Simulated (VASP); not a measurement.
Input:

```
PbO
1.0
    3.96659     0.00000     0.00000
    0.00000     3.96659     0.00000
    0.00000     0.00000     4.94615
Pb O
2 2
Direct
  0.50000   0.00000   0.76514
  0.00000   0.50000   0.23486
  0.50000   0.50000   0.00000
  0.00000   0.00000   0.00000
```

All values below come from PBE GGA with D3 dispersion (zero damping), VASP's PBE PAW potentials (set 64) (plane waves; VASP). Numerical set-up: 520 eV cut-off, 6×6×5 Γ-centred mesh, Gaussian smearing of 0.050 eV, potentials Pb_d O.

Problem. The ions and cell shape at fixed volume are relaxed. Give the cell that the relaxation ends in.

Solution. 
```
PbO
1.0
    4.02956     0.00000     0.00000
    0.00000     4.02956     0.00000
    0.00000     0.00000     4.79278
Pb O
2 2
Direct
  0.50000   0.00000   0.75276
  0.00000   0.50000   0.24724
  0.50000   0.50000   0.00000
  0.00000   0.00000   0.00000
```
Space group P4/nmm (129), at a tolerance of 0.03 Å.

Problem. How much energy does the relaxation gain?

Solution. The energy (σ→0) changes by -13.7 meV/atom, in 8 ionic steps.

| step | E(σ→0) (eV) | max force (eV/Å) | pressure (GPa) | volume (Å³) |
|---|---|---|---|---|
| 1 | -21.9640 | 0.844 | 5.33 | 77.82 |
| 2 | -22.0064 | 0.159 | 2.94 | 77.82 |
| 3 | -22.0086 | 0.034 | 2.29 | 77.82 |
| 4 | -22.0134 | 0.014 | 2.12 | 77.82 |
| 5 | -22.0187 | 0.027 | 1.69 | 77.82 |
| 6 | -22.0187 | 0.030 | 1.67 | 77.82 |
| 7 | -22.0187 | 0.030 | 1.66 | 77.82 |
| 8 | -22.0187 | 0.008 | 1.52 | 77.82 |

The compound is PbO in the litharge structure. This cell is one point of a volume scan, at 0.94 of the reference volume. Symmetry was kept, so distortions that lower it aren't found.
